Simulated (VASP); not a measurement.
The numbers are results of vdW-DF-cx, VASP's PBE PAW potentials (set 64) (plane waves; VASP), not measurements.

VASP ran on this input.

**INCAR**
```
SYSTEM = TlBr
PREC = Accurate
ENCUT = 520
EDIFF = 1E-7
NELM = 100
ALGO = Normal
LREAL = .FALSE.
LASPH = .TRUE.
ISMEAR = 0
SIGMA = 0.05
GGA = CX
LUSE_VDW = .TRUE.
AGGAC = 0.0
LMAXMIX = 4
LWAVE = .FALSE.
LCHARG = .FALSE.
ISIF = 2
```

**KPOINTS**
```
Regular mesh
0
G
7 7 7
0 0 0
```

File POSCAR:
```
TlBr
3.9695010
  1.0000000711   0.0000000000   0.0000000000
  0.0000000000   1.0000000711   0.0000000000
  0.0000000000   0.0000000000   1.0000000711
Tl Br
1 1
Cartesian
  0.0000000000   0.0000000000   0.0000000000
  0.5000000356   0.5000000356   0.5000000356
```

POTCAR, in this order: Tl_d Br (PBE.64 set). Program: vasp_std.

The resulting files:

OSZICAR:
```
       N       E                     dE             d eps       ncg     rms          rms(c)
DAV:   1     0.104002902663E+03    0.10400E+03   -0.99707E+03   560   0.125E+03
DAV:   2     0.274505692223E+01   -0.10126E+03   -0.97816E+02   722   0.251E+02
DAV:   3    -0.105095942766E+01   -0.37960E+01   -0.37925E+01   614   0.437E+01
DAV:   4    -0.107200983559E+01   -0.21050E-01   -0.21050E-01   668   0.400E+00
DAV:   5    -0.107221130546E+01   -0.20147E-03   -0.20147E-03   656   0.376E-01    0.273E+00
DAV:   6    -0.852441865623E+00    0.21977E+00   -0.40213E-01   638   0.366E+00    0.160E+00
DAV:   7    -0.832643399620E+00    0.19798E-01   -0.13175E-01   590   0.183E+00    0.854E-01
DAV:   8    -0.834057245685E+00   -0.14138E-02   -0.16857E-02   596   0.980E-01    0.135E-01
DAV:   9    -0.833873561668E+00    0.18368E-03   -0.13056E-03   662   0.226E-01    0.677E-02
DAV:  10    -0.834036027939E+00   -0.16247E-03   -0.39109E-04   590   0.117E-01    0.197E-02
DAV:  11    -0.834033847854E+00    0.21801E-05   -0.39476E-05   614   0.479E-02    0.580E-03
DAV:  12    -0.834034861093E+00   -0.10132E-05   -0.33516E-06   602   0.130E-02    0.188E-03
DAV:  13    -0.834034996618E+00   -0.13552E-06   -0.22813E-07   642   0.357E-03    0.499E-04
DAV:  14    -0.834035053641E+00   -0.57024E-07   -0.26625E-08   316   0.119E-03
   1 F= -.83403505E+00 E0= -.83403505E+00  d E =-.210026E-10
```

File OUTCAR:
```
------------------------ aborting loop because EDIFF is reached ----------------------------------------
  FORCE on cell =-STRESS in cart. coord.  units (eV):
  Direction    XX          YY          ZZ          XY          YZ          ZX
  --------------------------------------------------------------------------------------
  Total       -0.3020955     -0.3020955     -0.3020955      0.0000000      0.0000000     -0.0000000
  in kB       -7.7383255     -7.7383255     -7.7383255      0.0000000      0.0000000     -0.0000000
  external PRESSURE =      -7.7383255 kB  Pullay stress =       0.0000000 kB
  volume of cell :       62.55
      direct lattice vectors                 reciprocal lattice vectors
     3.969501282  0.000000000  0.000000000     0.251920815  0.000000000  0.000000000
     0.000000000  3.969501282  0.000000000     0.000000000  0.251920815  0.000000000
     0.000000000  0.000000000  3.969501282     0.000000000  0.000000000  0.251920815
  FREE ENERGIE OF THE ION-ELECTRON SYSTEM (eV)
  ---------------------------------------------------
  free  energy   TOTEN  =        -0.8340350536 eV

  energy  without entropy=       -0.8340350536  energy(sigma->0) =       -0.83403505
```
(Selected blocks of OUTCAR.)

The compound is TlBr in the CsCl type structure. This cell is one point of a volume scan, at 1.03 of the reference volume.
